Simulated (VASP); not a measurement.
Level of theory: PBE GGA, VASP's PBE PAW potentials (set 64) (plane waves; VASP).

VASP input:

### INCAR
```
LASPH=.TRUE.   ! aspherical one-centre terms
ISMEAR=0
LREAL=.FALSE.   ! projection in real space or not
GGA=PE
EDIFF=1E-6
LCHARG=.FALSE.
ISIF=2
ENCUT=300   ! plane-wave cut-off (eV)
ALGO=Normal   ! blocked Davidson
LWAVE=.FALSE.
SIGMA=0.01
NELM=100   ! most electronic steps
SYSTEM=Si
PREC=Accurate
```

KPOINTS:
```
Automatic mesh
0
Gamma
7 7 7
0 0 0
```

### POSCAR
```
Si
1.0
  0.0000000000   2.7218500000   2.7218500000
  2.7218500000   0.0000000000   2.7218500000
  2.7218500000   2.7218500000   0.0000000000
Si
2
Cartesian
  1.3438535568   1.3366950913   1.3657154560
  0.0170714432   0.0242299087  -0.0047904560
```

POTCAR, in this order: Si (PBE.64 set). Program: vasp_std.

Q: Estimate the energy per atom (σ→0), pressure, largest force.

A: 
The energy per atom (σ→0) is -5.404 eV/atom. The pressure comes out as 1.29 GPa and the largest force is 0.783 eV/Å.

File OSZICAR:
```
...
DAV:   5    -0.109864032678E+02   -0.39312E-06   -0.39312E-06  3472   0.126E-02    0.497E+00
DAV:   6    -0.108633781586E+02    0.12303E+00   -0.80727E-02  3392   0.148E+00    0.304E+00
DAV:   7    -0.108070598808E+02    0.56318E-01   -0.15366E-01  3392   0.218E+00    0.189E-01
DAV:   8    -0.108081373824E+02   -0.10775E-02   -0.38368E-03  3096   0.460E-01    0.737E-02
DAV:   9    -0.108083343058E+02   -0.19692E-03   -0.19435E-04  4104   0.107E-01    0.568E-02
DAV:  10    -0.108083606816E+02   -0.26376E-04   -0.29869E-05  3104   0.407E-02    0.801E-03
DAV:  11    -0.108083605373E+02    0.14439E-06   -0.68510E-07  4080   0.567E-03
   1 F= -.10808361E+02 E0= -.10808361E+02  d E =-.215689E-24
```

The structure comes from a computed database's Si entry; how it stands against other phases isn't given here. The cell was not relaxed at this level, atoms are displaced from their ideal sites.
